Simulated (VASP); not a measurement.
# BiCl₃: screened Coulomb integrals of an active space by constrained RPA

BiCl₃, molecule in box, 4 atoms in the cell. PBE, constrained RPA for the effective Coulomb interaction; PAW potentials Cl_GW, Bi_d_GW (PBE set).

Room added around the molecule (Å): 8; Target states: HOMO-1 to LUMO+2; Empty bands asked for: 383; Cutoff of the response function (eV): 80.

## Input

INCAR.step1:
```
ENCUT    = 350            # plane-wave cutoff, eV
PREC     = Accurate       # precision mode
ISMEAR   = -1             # smearing method
SIGMA    = 0.02           # smearing width, eV
LASPH    = T              # aspherical terms in the spheres
EDIFF    = 1E-7           # SCF threshold, eV
GGA      = PE             # functional
ALGO     = Normal         # electronic algorithm
NELM     = 150            # most SCF steps
LWAVE    = T              # write WAVECAR
LCHARG   = F              # write CHGCAR
```

INCAR.step2, as INCAR.step1 but for:
```
- NELM = 150
+ NELM = 40
+ NELMIN = 12
+ NBANDS = 402
+ LOPTICS = T
```

INCAR.step3:
```
  ENCUT = 350
  PREC = Accurate
  ISMEAR = -1
  SIGMA = 0.02
  LASPH = T
  GGA = PE
  ALGO = CRPA
  NBANDS = 404
  ENCUTGW = 80
  PRECFOCK = Fast
  LOCALIZED_BASIS = BLOCH
  LWAVE = F
  LCHARG = F
  NCRPA_BANDS = 18 19 20 21 22
  NTARGET_STATES = 18 19 20 21 22
```

KPOINTS:
```
k-points
0
Gamma
  1 1 1
```

POSCAR:
```
BiCl3
1.0
    9.8500000000      0.0000000000      0.0000000000
    0.0000000000     11.5600000000      0.0000000000
    0.0000000000      0.0000000000     11.1900000000
Cl Bi
3 1
Direct
    0.5940659900      0.5605839100      0.6424977700
    0.5078324800      0.3461894500      0.4141331600
    0.4482791800      0.6538105500      0.3575022300
    0.4059340100      0.5116911800      0.5123279700
```

Commands (each step's output is kept before the next begins):
```
cat potpaw_PBE.64/Cl_GW/POTCAR potpaw_PBE.64/Bi_d_GW/POTCAR > POTCAR
cp INCAR.step1 INCAR
mpirun -np 4 vasp_std > vasp.out
cp INCAR.step2 INCAR
mpirun -np 4 vasp_std > vasp.out
cp INCAR.step3 INCAR
mpirun -np 4 vasp_std > vasp.out
```

## Result

- Screened Coulomb integral, mean over all pairs of target states (eV): 5.43
- Bare Coulomb integral, mean over all pairs (eV): 6.56
- Screened exchange between different states, mean (eV): 0.22
- Bare exchange between different states, mean (eV): 0.36

Target levels:

| Band | Energy (eV) | Occupation |
|---|---|---|
| 18 | -7.09 | 1.00 |
| 19 | -7.00 | 1.00 |
| 20 | -2.39 | 0.00 |
| 21 | -2.11 | 0.00 |
| 22 | -2.10 | 0.00 |

Screened density-density integrals (eV):

| Band | 18 | 19 | 20 | 21 | 22 |
|---|---|---|---|---|---|
| 18 | 6.01 | 5.48 | 5.13 | 5.17 | 5.18 |
| 19 | 5.48 | 5.82 | 5.30 | 5.38 | 5.39 |
| 20 | 5.13 | 5.30 | 5.74 | 5.38 | 5.38 |
| 21 | 5.17 | 5.38 | 5.38 | 5.90 | 5.41 |
| 22 | 5.18 | 5.39 | 5.38 | 5.41 | 5.91 |

Screened exchange integrals (eV):

| Band | 18 | 19 | 20 | 21 | 22 |
|---|---|---|---|---|---|
| 18 | 6.01 | 0.19 | 0.08 | 0.14 | 0.14 |
| 19 | 0.19 | 5.82 | 0.19 | 0.31 | 0.31 |
| 20 | 0.08 | 0.19 | 5.74 | 0.27 | 0.27 |
| 21 | 0.14 | 0.31 | 0.27 | 5.90 | 0.25 |
| 22 | 0.14 | 0.31 | 0.27 | 0.25 | 5.91 |

Bare density-density integrals (eV):

| Band | 18 | 19 | 20 | 21 | 22 |
|---|---|---|---|---|---|
| 18 | 7.70 | 6.84 | 6.01 | 5.90 | 5.93 |
| 19 | 6.84 | 7.17 | 6.30 | 6.32 | 6.34 |
| 20 | 6.01 | 6.30 | 7.12 | 6.61 | 6.62 |
| 21 | 5.90 | 6.32 | 6.61 | 7.37 | 6.69 |
| 22 | 5.93 | 6.34 | 6.62 | 6.69 | 7.39 |

Limits: another level lies only 0.11 eV from the targets, so small changes of the settings can swap it in.

VASP 6.6.1 took 234 s on 4 cores (AMD EPYC 7R13 (Zen 3)), a shared host.
